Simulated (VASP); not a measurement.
# Native point defects of WS2 (Tungstenite), part 11 of 17

Which native defect is cheapest in WS2 (Tungstenite), and how does that change with the growth condition? The start is a cell from a database of measured crystal structures.

VASP 6.6.1, plane waves and PAW; the level of theory is named at each step.

So far. Step 12 (The defect cell, 53 atoms, charge -2, defect W vacancy): Levels at the Fermi energy are partly filled: the carrier is shared among close levels or spread over a band.

The database entry behind the starting cell differs from later determinations by our own check (an axis about 1.4 % long against later determinations), so it need not match the best structure at ambient conditions.

## (13) Relax the defect, with spin, 53 atoms, charge -2, defect W vacancy

This step: LDA, spin-polarised, with small moments to start from; plane waves and PAW (W, S) (VASP 6.6.1).

This cell carries charge -2, set by NELECT and balanced by a uniform background.

Contents of INCAR:

```
SYSTEM = W17S36
PREC = Normal
ENCUT = 300
EDIFF = 1E-05
NELM = 120
ISMEAR = 0
SIGMA = 0.05
LREAL = Auto
ALGO = Fast
GGA = CA
NELECT = 320
NBANDS = 200
ISPIN = 2
MAGMOM = 0 0 0 0 0 0 0 0 0 0 0 0 0 0 0 0 0 0 0 0 0 0 0 0 0 0 0.6 0 0.6 0 0 0 0 0 0 0 0 0 0 0 0 0 0 0 0.6 0 0 0.6 0 0 0 0 0
LASPH = .TRUE.
LMAXMIX = 4
LORBIT = 11
LWAVE = True
LCHARG = .FALSE.
NCORE = 8
IBRION = 2
NSW = 40
ISIF = 2
EDIFFG = -0.03
POTIM = 0.4
MAXMIX = 40
ISYM = 0
```

Contents of POSCAR:

```
W17S36
1.0
    9.3686277393      0.0000000000      0.0000000000
   -4.6843138698      8.1134696208      0.0000000000
    0.0000000000      0.0000000000     12.1333678035
W S
17 36
Direct
    0.2192618283      0.4415577059      0.7501202455
    0.2166242034      0.7765289445      0.7497274466
    0.5576506756      0.1176356813      0.7500165146
    0.5558285521      0.4426336187      0.7497973973
    0.5553848706      0.7787327089      0.7498674465
    0.8928510755      0.1156570223      0.7500201624
    0.8891951300      0.4442728456      0.7498720932
    0.8914300706      0.7775317173      0.7495360167
    0.1109230168      0.2223192670      0.2499796939
    0.1113516090      0.5557017796      0.2499995732
    0.1108170812      0.8885671665      0.2500187900
    0.4446569726      0.2224031893      0.2499997673
    0.4442601743      0.5552088848      0.2500307474
    0.4442514714      0.8891313362      0.2499641312
    0.7775697906      0.2218721189      0.2499819790
    0.7775599119      0.5557427758      0.2500289464
    0.7781531401      0.8891080692      0.2500003379
    0.2221401748      0.1110680666      0.3789204036
    0.2220340832      0.4441641700      0.3791745017
    0.2220756394      0.7779086958      0.3791648437
    0.5554765678      0.1112570340      0.3791596157
    0.5554458773      0.4442432843      0.3792058540
    0.5556301142      0.7779031845      0.3788701197
    0.8890097307      0.1111924579      0.3791653571
    0.8887699926      0.4443792444      0.3789094360
    0.8889583878      0.7778677780      0.3791984449
    0.1106211707      0.2233831714      0.8776606892
    0.1106177643      0.5552845425      0.8783063481
    0.1100603393      0.8876511765      0.8763425590
    0.4474026904      0.2242931300      0.8773750841
    0.4436342983      0.5542719981      0.8775021074
    0.4424078386      0.8915499865      0.8768468670
    0.7789744191      0.2233714236      0.8788114069
    0.7781570172      0.5557879547      0.8776141330
    0.7802630701      0.8906077855      0.8771884360
    0.2221423100      0.1110483643      0.1210566480
    0.2220799606      0.4442045130      0.1208163292
    0.2220245708      0.7779004030      0.1207923685
    0.5554835557      0.1112869407      0.1207763139
    0.5554613730      0.4442768892      0.1208264331
    0.5556371277      0.7778433493      0.1211038871
    0.8889887928      0.1111574796      0.1207934391
    0.8887544413      0.4444082113      0.1210756934
    0.8889654547      0.7778394851      0.1208104941
    0.1116478933      0.2219592698      0.6238783444
    0.1107048411      0.5547385094      0.6215513568
    0.1088909271      0.8845648728      0.6211886570
    0.4467996103      0.2234980524      0.6227183196
    0.4433325995      0.5541846084      0.6222633864
    0.4424514213      0.8917037499      0.6230727029
    0.7788678315      0.2231700113      0.6211571376
    0.7779115127      0.5552998511      0.6218207543
    0.7801277366      0.8907989436      0.6224102485
```

Contents of KPOINTS:

```
Automatic mesh
0
Gamma
2 2 1
0 0 0
```

PAW data sets: W and S (LDA family, release 64).

Launch:

```console
mpirun -np 8 vasp_std
```

The program printed:

```text
[... set-up lines as in an earlier step ...]
 entering main loop
       N       E                     dE             d eps       ncg     rms          rms(c)
DAV:   1     0.117920327863E+04    0.11792E+04   -0.10389E+05  3256   0.915E+02
DAV:   2    -0.340605400270E+03   -0.15198E+04   -0.14459E+04  4088   0.225E+02
DAV:   3    -0.459667661466E+03   -0.11906E+03   -0.11724E+03  3936   0.644E+01
DAV:   4    -0.463956233148E+03   -0.42886E+01   -0.42633E+01  4376   0.122E+01
DAV:   5    -0.464056957395E+03   -0.10072E+00   -0.10038E+00  4016   0.190E+00BRMIX: very serious problems
 the old and the new charge density differ
 old charge density:   318.00000 new  320.00002
    0.130E+02
RMM:   6    -0.441945241348E+03    0.22112E+02   -0.82492E+01  3357   0.132E+01    0.542E+01
RMM:   7    -0.439069136407E+03    0.28761E+01   -0.19864E+01  3201   0.799E+00    0.255E+01
RMM:   8    -0.439429901490E+03   -0.36077E+00   -0.96434E+00  3381   0.495E+00    0.422E+00
RMM:   9    -0.439316417520E+03    0.11348E+00   -0.16859E+00  3373   0.252E+00    0.246E+00
RMM:  10    -0.439238204235E+03    0.78213E-01   -0.50820E-01  3402   0.114E+00    0.138E+00
RMM:  11    -0.439239380712E+03   -0.11765E-02   -0.17924E-01  3506   0.624E-01    0.705E-01
RMM:  12    -0.439240834757E+03   -0.14540E-02   -0.43413E-02  3638   0.313E-01    0.395E-01
RMM:  13    -0.439240623062E+03    0.21170E-03   -0.10534E-02  3769   0.138E-01    0.318E-01
RMM:  14    -0.439240236031E+03    0.38703E-03   -0.36844E-03  3394   0.949E-02    0.115E-01
RMM:  15    -0.439240252498E+03   -0.16467E-04   -0.12000E-03  3470   0.546E-02    0.672E-02
RMM:  16    -0.439240276663E+03   -0.24165E-04   -0.33452E-04  3723   0.250E-02    0.329E-02
RMM:  17    -0.439240270873E+03    0.57905E-05   -0.67551E-05  2792   0.124E-02
   1 F= -.43924027E+03 E0= -.43923225E+03  d E =-.439240E+03  mag=     0.0063
 curvature:   0.00 expect dE= 0.000E+00 dE for cont linesearch  0.000E+00
 trial: gam= 0.00000 g(F)=  0.148E-03 g(S)=  0.000E+00 ort = 0.000E+00 (trialstep = 0.100E+01)
 search vector abs. value=  0.148E-03
 reached required accuracy - stopping structural energy minimisation
 writing wavefunctions
```

Run time: 60 s. Hardware: 8 MPI ranks of Intel Xeon 6975P-C (Granite Rapids), shared host; peak memory 1.3 GiB.

Parts of OUTCAR (step 13):

```text
NELECT = 320

 ion  position               nearest neighbor table
   1  0.219  0.442  0.750-  45 2.35  27 2.35  46 2.38  28 2.38  31 2.39  49 2.39   6 3.06   7 3.11
                             4 3.15   2 3.15   5 3.15
   2  0.217  0.777  0.750-  29 2.34  47 2.34  28 2.38  46 2.38  50 2.39  32 2.39   8 3.05   7 3.09
                             1 3.15   5 3.16   3 3.20
   3  0.558  0.118  0.750-  48 2.34  30 2.34  51 2.38  33 2.38  50 2.39  32 2.39   4 3.05   7 3.08
                             6 3.15   5 3.16   2 3.20
   4  0.556  0.443  0.750-  30 2.35  48 2.35  52 2.38  34 2.38  49 2.39  31 2.39   3 3.05   7 3.12
                             8 3.14   1 3.15   5 3.15
   5  0.555  0.779  0.750-  31 2.39  35 2.39  49 2.39  53 2.39  50 2.39  32 2.39   4 3.15   8 3.15
                             1 3.15   6 3.16   2 3.16   3 3.16
   6  0.893  0.116  0.750-  45 2.34  27 2.35  33 2.38  51 2.38  35 2.39  53 2.39   1 3.06   7 3.10
                             3 3.15   5 3.16   8 3.16
   7  0.889  0.444  0.750-  46 2.38  28 2.38  51 2.38  33 2.38  34 2.38  52 2.38   3 3.08   2 3.09
                             6 3.10   1 3.11   8 3.11   4 3.12
   8  0.891  0.778  0.750-  29 2.35  47 2.35  34 2.38  52 2.38  53 2.39  35 2.39   2 3.05   7 3.11
                             4 3.14   5 3.15   6 3.16
   9  0.111  0.222  0.250-  37 2.39  19 2.39  24 2.39  42 2.39  36 2.39  18 2.39  17 3.12  13 3.12
                            15 3.12  10 3.12  12 3.13  11 3.13
  10  0.111  0.556  0.250-  20 2.39  19 2.39  37 2.39  25 2.39  38 2.39  43 2.39  11 3.12  13 3.12
                            14 3.12   9 3.12  15 3.13  16 3.13
  11  0.111  0.889  0.250-  26 2.39  20 2.39  44 2.39  38 2.39  18 2.39  36 2.39  17 3.12  16 3.12
                            10 3.12  14 3.12   9 3.13  12 3.13
  12  0.445  0.222  0.250-  40 2.39  22 2.39  21 2.39  39 2.39  18 2.39  36 2.39  13 3.12  14 3.12
                            16 3.12  15 3.12   9 3.13  11 3.13
  13  0.444  0.555  0.250-  22 2.39  40 2.39  19 2.39  37 2.39  23 2.39  41 2.39  12 3.12  16 3.12
[...]
52  0.778  0.555  0.622-   8 2.38   4 2.38   7 2.38
  53  0.780  0.891  0.622-   8 2.39   5 2.39   6 2.39

 E-fermi :   6.7844

 spin component 1
 k-point     1 :       0.0000    0.0000    0.0000
  band No.  band energies     occupation
    ...
    155       5.6315      1.00000
    156       5.6396      1.00000
    157       5.9622      1.00000
    158       6.6717      0.99928
    159       6.6760      0.99891
    160       7.0261      0.00000
    161       7.0579      0.00000
    162       7.0865      0.00000
    163       7.4450      0.00000
    164       7.4455      0.00000
    ...

 k-point     2 :       0.5000    0.0000    0.0000
  band No.  band energies     occupation
    ...
    156       5.6901      1.00000
    157       5.7325      1.00000
    158       6.0493      1.00000
    159       6.6144      1.00000
    160       6.6412      0.99997
    161       6.7967      0.36396
    162       7.0844      0.00000
    163       7.3599      0.00000
    164       7.3774      0.00000
    165       7.9340      0.00000
    ...

  Total       24.9547882     25.4269459     20.8672609      0.2882399      0.0413889     -0.0291974
  in kB       43.3511388     44.1713651     36.2503387      0.5007267      0.0719003     -0.0507213
  external PRESSURE =      41.2576142 kB  Pullay stress =       0.0000000 kB

 POSITION                                       TOTAL-FORCE (eV/Angst)
 -----------------------------------------------------------------------------------
     -0.01421      3.58257      9.10148         0.008751      0.008930      0.011602
     -1.60803      6.30034      9.09672        -0.001721     -0.000621     -0.008810
      4.67338      0.95443      9.10023        -0.002546      0.003547     -0.000954
      3.13392      3.59129      9.09757        -0.007138      0.011731      0.007688
      1.55537      6.31822      9.09842        -0.002034     -0.004431      0.001130
      7.82302      0.93838      9.10027         0.001291      0.004701      0.007493
      6.24942      3.60459      9.09847        -0.000281     -0.003651      0.001594
      4.70927      6.30848      9.09440         0.002418     -0.005485     -0.005164
     -0.00222      1.80378      3.03310        -0.000299     -0.000076     -0.005261
     -1.55987      4.50867      3.03334        -0.001445     -0.000077     -0.004973
     -3.12412      7.20936      3.03357        -0.000845      0.000987     -0.003345
      3.12402      1.80446      3.03334        -0.002075      0.000096     -0.004710
      1.56134      4.50467      3.03372        -0.001198      0.000924     -0.004963
     -0.00294      7.21394      3.03291        -0.000145     -0.000679     -0.003644
      6.24544      1.80015      3.03312        -0.002685      0.000072     -0.004278
      4.68140      4.50900      3.03369        -0.001509     -0.001135     -0.005370
      3.12537      7.21375      3.03335        -0.002068     -0.000481     -0.004507
      1.56087      0.90115      4.59758        -0.001465     -0.001144      0.001259
     -0.00045      3.60371      4.60066        -0.000590      0.000161      0.001230
     -1.56342      6.31154      4.60055        -0.000971     -0.000458      0.001659
      4.68289      0.90268      4.60048        -0.001344      0.000526      0.000911
      3.12279      3.60435      4.60104        -0.001952     -0.000091      0.000853
      1.56155      6.31149      4.59697        -0.000856     -0.000116      0.002593
      7.80794      0.90216      4.60055        -0.001317     -0.000135      0.000671
[...]
-----------------------------------------------------------------------------------
    total drift:                                0.041476      0.032961     -0.015807

  FREE ENERGIE OF THE ION-ELECTRON SYSTEM (eV)
  ---------------------------------------------------
  free  energy   TOTEN  =      -439.2402708726 eV

  energy  without entropy=     -439.2242245442  energy(sigma->0) =     -439.23224771

 magnetization (x)
# of ion       s       p       d       tot
------------------------------------------
    1        0.000   0.000   0.000   0.000
    2        0.000   0.000   0.000   0.000
    3        0.000   0.000   0.000   0.000
    4        0.000   0.000   0.000   0.000
    5       -0.000   0.000  -0.000  -0.000
    6        0.000   0.000   0.000   0.000
    7        0.000   0.000   0.000   0.000
    8        0.000   0.000   0.000   0.000
    9       -0.000  -0.000   0.000   0.000
   10       -0.000  -0.000   0.000  -0.000
   11       -0.000  -0.000  -0.000  -0.000
   12       -0.000  -0.000  -0.000  -0.000
   13       -0.000  -0.000  -0.000  -0.000
   14       -0.000  -0.000  -0.000  -0.000
   15       -0.000  -0.000   0.000  -0.000
   16       -0.000  -0.000  -0.000  -0.000
   17       -0.000  -0.000  -0.000  -0.000
   18       -0.000   0.000   0.000   0.000
   19       -0.000   0.000   0.000   0.000
   20       -0.000   0.000   0.000   0.000
   21       -0.000   0.000   0.000   0.000
   22       -0.000   0.000   0.000   0.000
   23       -0.000   0.000   0.000   0.000
[...]
--------------------------------------------------
tot          0.000   0.001   0.001   0.002

[... 6 parts as in an earlier step ...]

[... 9 further parts left out ...]
```

Hardly anything moved in the relaxation; the energy changed by under 0.2 meV an atom.

Numbers from this step:

- electronic cycles: 17
- energy at zero smearing: -439.2322 eV
- moment of the cell, from the last line of the log: 0.0063 μB

The start already met the threshold, so nothing moved, which says little where the restoring forces are soft.

The total moment is the log's last value; OUTCAR's line is one cycle older.

The 6 first neighbours (S) lie 2.39 Å from the site in the perfect crystal and 2.39 Å on average after the relaxation (-0.0 %).

Levels at the Fermi energy are partly filled: the carrier is shared among close levels or spread over a band.

## (14) Energies of this defect, 53 atoms, defect vacancy, element W

This step: point defect, LDA; plane waves and PAW (VASP 6.6.1).

Derived from the runs above.

This step gave:

- formation energy of the neutral defect: 7.050 eV
- gap of the perfect supercell, on its mesh: 0.8511 eV
- dielectric constant in the correction: 11.67
- host formation enthalpy: -1.011 eV/atom

E_f is E(defect cell) less E(perfect cell), corrected for the atoms exchanged with their references. For charge q, q times the Fermi level (the perfect cell's valence-band top plus E_F) and an image-charge term are added.

References, in eV an atom: S -4.533 (S8 molecule) and W -14.206 (crystal Im-3m). They were run at the supercell's cutoff and functional, without U, and count both elements from their own phases.

By charge state:

```tsv
charge	formation energy, Fermi level at the valence-band top (eV)	of which image charge (eV)	shift of the far core potentials (eV)	moment (μB)	largest move from the displaced start (Å)
-2	7.077	0.485	-0.432	0.01	0.08
-1	6.810	0.121	-0.364	0.05	0.06
0	7.050	0.000	-0.290	1.41	0.08
```

The image-charge term is the point-charge Madelung energy over a dielectric constant of 11.67 (electrons and ions), scaled by 1 − (1 − 1/ε)/3. The potential shift aligns the single-particle levels and is not added to the energies; levels within 0.4 eV of an edge, or in cells whose shift exceeds 0.2 eV, are left out, since at this cell size they may be band states; some may be the defect's own. The shift reaches 0.43 eV here; since it is left out, levels between charges can be wrong by as much, and with them the order of the charges.

Levels between neighbouring charges run, above the valence-band top: (-1/-2) at 0.27 eV and (0/-1) at -0.24 eV. The gap of the perfect cell on its mesh is 0.85 eV; a level outside it means that one of its two charges is never the lower one for a Fermi level in the gap.

(Part 11 of 17 ends here.)

[Lines on the potential files, build, host, timing and source positions are cut from VASP's logs without a mark.]

[Logs are printed without paths, hosts, clocks, repeated set-up lines and the standing remarks that a program may print on its own settings, such as how far it seeks lower states.]

[Hosts, paths, dates, database ids (printed as entryN), source tags and the programs' standing remarks are cut or masked in the printed files.]

[In band tables of VASP the shares of atoms and orbitals are scaled to a sum of 1 inside the atoms' spheres.]

[Runs that stopped without an error message from VASP are left out.]
